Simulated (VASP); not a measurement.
A convergence study with VASP on BaF2 (fluorite): a few settings are varied, all else stays as given below, so the limit is that of these other settings. The cell's lengths are 1 % over those of the tabulated start and one atom is moved, so it is off equilibrium.

```xyz
3
Lattice="0.0000 3.1310 3.1310 3.1310 0.0000 3.1310 3.1310 3.1310 0.0000" Properties=species:S:1:pos:R:3 pbc="T T T"
Ba     0.0000     0.0000     0.0000
F      1.5655     1.5655     1.5655
F      4.7571     4.6965     4.6965
```

All values below come from PBE GGA, VASP's PBE PAW potentials (set 64) (plane waves; VASP). The last row used: ADDGRID = .TRUE., 600 eV cut-off, 7×7×7 Γ-centred mesh, Gaussian smearing of 0.050 eV, potentials Ba_sv F.

Unless said otherwise, spin-orbit coupling is left out, though it shifts the bands of the heavy elements here. Gaps are read on the run's mesh, which can miss a band edge.

| setting | E (eV/atom) | pressure (GPa) | largest force (eV/Å) | gap on the mesh (eV) | plane waves |
|---|---|---|---|---|---|
| ADDGRID = unset, ENCUT = 300, PREC = Low | -5.8307 | -40.75 | 0.202 | 6.776 | 739 |
| ADDGRID = unset, ENCUT = 300, PREC = Normal | -5.8286 | -40.84 | 0.198 | 6.779 | 739 |
| ADDGRID = .TRUE., ENCUT = 300, PREC = Normal | -5.8285 | -40.83 | 0.200 | 6.779 | 739 |
| ADDGRID = .TRUE., ENCUT = 300, PREC = Accurate | -5.8252 | -40.86 | 0.198 | 6.782 | 739 |
| ADDGRID = unset, ENCUT = 400, PREC = Low | -5.7222 | -5.13 | 0.169 | 6.656 | 1139 |
| ADDGRID = unset, ENCUT = 400, PREC = Normal | -5.7199 | -5.22 | 0.169 | 6.660 | 1139 |
| ADDGRID = .TRUE., ENCUT = 400, PREC = Normal | -5.7198 | -5.22 | 0.169 | 6.660 | 1139 |
| ADDGRID = .TRUE., ENCUT = 400, PREC = Accurate | -5.7196 | -5.23 | 0.169 | 6.660 | 1139 |
| ADDGRID = unset, ENCUT = 500, PREC = Low | -5.7100 | 0.57 | 0.172 | 6.638 | 1580 |
| ADDGRID = unset, ENCUT = 500, PREC = Normal | -5.7077 | 0.48 | 0.173 | 6.643 | 1580 |
| ADDGRID = .TRUE., ENCUT = 500, PREC = Normal | -5.7077 | 0.48 | 0.172 | 6.643 | 1580 |
| ADDGRID = .TRUE., ENCUT = 500, PREC = Accurate | -5.7074 | 0.46 | 0.172 | 6.643 | 1580 |
| ADDGRID = unset, ENCUT = 600, PREC = Low | -5.7111 | 0.61 | 0.172 | 6.641 | 2085 |
| ADDGRID = unset, ENCUT = 600, PREC = Normal | -5.7087 | 0.52 | 0.172 | 6.646 | 2085 |
| ADDGRID = .TRUE., ENCUT = 600, PREC = Normal | -5.7087 | 0.52 | 0.172 | 6.646 | 2085 |
| ADDGRID = .TRUE., ENCUT = 600, PREC = Accurate | -5.7086 | 0.52 | 0.172 | 6.646 | 2085 |

Left out are rungs that failed or repeat a setting and relaxations that didn't move; long series are thinned to 24 rows.

The compound is BaF2 in the fluorite structure. The cell was not relaxed at this level, it is distorted from the ideal structure.
